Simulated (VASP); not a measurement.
```
CELL_PARAMETERS angstrom
      4.52880     2.26440     2.26440
      2.26440     4.52880     2.26440
      2.26440     2.26440     4.52880
ATOMIC_POSITIONS crystal
  Mn 0.00000 0.00000 0.00000
  Mn 0.50000 0.50000 0.50000
  O  0.25000 0.25000 0.25000
  O  0.75000 0.75000 0.75000
```
Starting moments (μB, in the order of the record's atoms Mn Mn O O): 5.0 -5.0 0.0 0.0.

The base run (VASP): PBE GGA, plane waves, VASP's PBE PAW potentials (set 64). Settings: 520 eV cut-off, 7×7×7 Γ-centred mesh, Gaussian smearing of 0.050 eV, potentials Mn_pv O.

One setting is varied; ΔE counts from the most expensive setting. The base run took about 5 core-minutes. Costs are core time on shared hosts, one run each; read them as rough ratios.

Pressures at a finite cut-off, here 520 eV, hold a Pulay part, which wasn't tested here.

| setting | cost over the base run | electronic steps | ΔE (meV/atom) | pressure (GPa) |
|---|---|---|---|---|
| KGAMMA = .TRUE., KSPACING = 0.8, KPOINTS file removed | about 1/5 | 15 | 15.0 | -7.79 |
| KGAMMA = .FALSE., KSPACING = 0.6, KPOINTS file removed | about 1/3 | 15 | 4.6 | -7.71 |
| KGAMMA = .TRUE., KSPACING = 0.4, KPOINTS file removed | within a factor of 2 | 15 | 0.3 | -7.77 |
| base run | reference | 15 | 0.0 | -7.78 |
| KGAMMA = .TRUE., KSPACING = 0.35, KPOINTS file removed | within a factor of 2 | 15 | 0.0 | -7.78 |

Left out are runs that failed, have no time on record or changed the cell.

The compound is MnO in the rock salt, AFM-II order structure. The cell was not relaxed at this level.
